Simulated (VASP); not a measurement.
The cell holds one Ru (hcp) (0 0 0 1) slab, with vacuum along c, ions free to move until forces fall under 0.03 eV/Å, no reconstruction beyond this cell, dipole correction on.

Data:

```yaml
crystal:
  lattice:
    - [2.72215, 0.00000, 0.00000]
    - [-1.36107, 2.35745, 0.00000]
    - [0.00000, 0.00000, 32.19264]
  atoms:
    - { symbol: Ru, position: [0.66667, 0.33333, 0.33261] }
    - { symbol: Ru, position: [0.33333, 0.66667, 0.26821] }
    - { symbol: Ru, position: [0.66667, 0.33333, 0.46665] }
    - { symbol: Ru, position: [0.33333, 0.66667, 0.39940] }
    - { symbol: Ru, position: [0.66667, 0.33333, 0.60060] }
    - { symbol: Ru, position: [0.33333, 0.66667, 0.53335] }
    - { symbol: Ru, position: [0.66667, 0.33333, 0.73179] }
    - { symbol: Ru, position: [0.33333, 0.66667, 0.66739] }
```

Computed with PBE GGA, VASP's PBE PAW potentials (set 64) (plane waves; VASP). Settings: 400 eV cut-off, 12×12×1 Γ-centred mesh, first-order Methfessel-Paxton smearing of 0.10 eV, potentials Ru_pv.

Slab and bulk use different k-meshes, so the surface energy is good to a few per cent at best.

- surface energy: 2.59 J/m²
- work function: 5.03 eV
- band gap (on the k-mesh): none (metal, semimetal or under 0.01 eV)

The cell is a thin slab with vacuum, built from Ru (hcp): (001) face.
